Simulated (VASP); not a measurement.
Calculation: PBE GGA, VASP's PBE PAW potentials (set 64) (plane waves; VASP 6.6.1).

VASP ran on this input.

### INCAR
```
# general
SYSTEM = NaF
PREC   = Accurate
ENCUT  = 520
LREAL  = .FALSE.
LASPH  = .TRUE.

# electronic loop
EDIFF  = 1E-6
NELM   = 100
ALGO   = Normal

# smearing
ISMEAR = 0
SIGMA  = 0.05

# functional
GGA    = PE

# ions
ISIF   = 2

# output
LWAVE  = .FALSE.
LCHARG = .FALSE.
```

KPOINTS:
```
Automatic mesh
0
gamma
 9 9 9
```

### POSCAR
```
NaF
1
    0.0000000000     2.3424280000     2.3034220000
    2.2921480000     0.0000000000     2.3034220000
    2.2921480000     2.3424280000     0.0000000000
Na F
1 1
Direct
  0.0000000000   0.0000000000   0.0000000000
  0.4855660000   0.5144340000   0.5144340000
```

POTCAR, in this order: Na_pv F (PBE.64 set). Program: vasp_std.

Question: Predict the energy per atom (σ→0), pressure, band gap (on the k-mesh).

Answer: 
| Property | Value |
|---|---|
| energy per atom (σ→0) | -4.276 eV/atom |
| band gap (on the k-mesh) | 6.33 eV |
| pressure | 2.54 GPa |

### OSZICAR
```
...
DAV:   6    -0.855917293840E+01    0.88991E+00   -0.38369E+00  3393   0.190E+01    0.183E+00
DAV:   7    -0.854904794261E+01    0.10125E-01   -0.30231E-02  2819   0.257E+00    0.104E+00
DAV:   8    -0.855039528260E+01   -0.13473E-02   -0.27917E-02  2762   0.420E+00    0.119E-01
DAV:   9    -0.855121832903E+01   -0.82305E-03   -0.38301E-03  3146   0.678E-01    0.830E-02
DAV:  10    -0.855114788649E+01    0.70443E-04   -0.48452E-04  2828   0.328E-01    0.125E-02
DAV:  11    -0.855114595824E+01    0.19283E-05   -0.15488E-05  3197   0.714E-02    0.311E-03
DAV:  12    -0.855114612427E+01   -0.16604E-06   -0.11466E-06  2858   0.169E-02
   1 F= -.85511461E+01 E0= -.85511461E+01  d E =-.921314E-12
```

The compound is NaF in a distorted rock salt structure: the cubic cell is strained to an orthorhombic one, and the atoms are displaced from their ideal sites. Neither was relaxed.
